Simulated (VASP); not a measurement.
OSZICAR of a VASP run on Si₂₁₆:

**OSZICAR**
```
       N       E                     dE             d eps       ncg     rms          rms(c)
DAV:   1     0.385855169573E+04    0.38586E+04   -0.32224E+05  1092   0.113E+03
DAV:   2    -0.705267665338E+03   -0.45638E+04   -0.43194E+04  1434   0.206E+02
DAV:   3    -0.117401113119E+04   -0.46874E+03   -0.46021E+03  1332   0.608E+01
DAV:   4    -0.118700970503E+04   -0.12999E+02   -0.12915E+02  1296   0.122E+01
DAV:   5    -0.118735967871E+04   -0.34997E+00   -0.34947E+00  1308   0.209E+00    0.496E+01
RMM:   6    -0.117443450978E+04    0.12925E+02   -0.66350E+00  1092   0.225E+00    0.302E+01
RMM:   7    -0.116842030345E+04    0.60142E+01   -0.18535E+01  1126   0.385E+00    0.171E+00
RMM:   8    -0.116861543946E+04   -0.19514E+00   -0.16385E+00  1132   0.136E+00    0.841E-01
RMM:   9    -0.116866615633E+04   -0.50717E-01   -0.33132E-01  1108   0.599E-01    0.901E-01
RMM:  10    -0.116867405541E+04   -0.78991E-02   -0.48518E-02  1105   0.271E-01    0.591E-01
RMM:  11    -0.116868021460E+04   -0.61592E-02   -0.36435E-02  1092   0.214E-01    0.375E-01
RMM:  12    -0.116868062882E+04   -0.41423E-03   -0.54850E-03  1094   0.102E-01    0.353E-01
RMM:  13    -0.116868085329E+04   -0.22447E-03   -0.17513E-03  1143   0.513E-02    0.346E-01
RMM:  14    -0.116868091200E+04   -0.58711E-04   -0.51587E-04  1093   0.289E-02    0.232E-01
RMM:  15    -0.116868092350E+04   -0.11504E-04   -0.16775E-04  1058   0.168E-02    0.164E-01
RMM:  16    -0.116868092940E+04   -0.58991E-05   -0.43309E-05   804   0.737E-03
   1 F= -.11686809E+04 E0= -.11686809E+04  d E =-.116868E+04
```

Question: Which electronic solver shows in the log?

Answer: It is blocked Davidson (ALGO = Normal, or the opening steps of other solvers) and then RMM-DIIS (ALGO = Fast or VeryFast). The INCAR had ALGO = Fast.

Question: Can the final energy be trusted as converged?

Answer: Self-consistency was reached. It stopped with EDIFF = 1E-5, NELM = 100, NSW = 50 and EDIFFG = -0.03 after 1 ionic step (PBE GGA, plane waves, VASP's PBE PAW potentials (set 64)). The supercell is sampled at Γ alone, which is coarse: total energies, pressure and levels can be off, energies of defects by several tenths of an eV.

The cell is a supercell, built from Si (diamond).
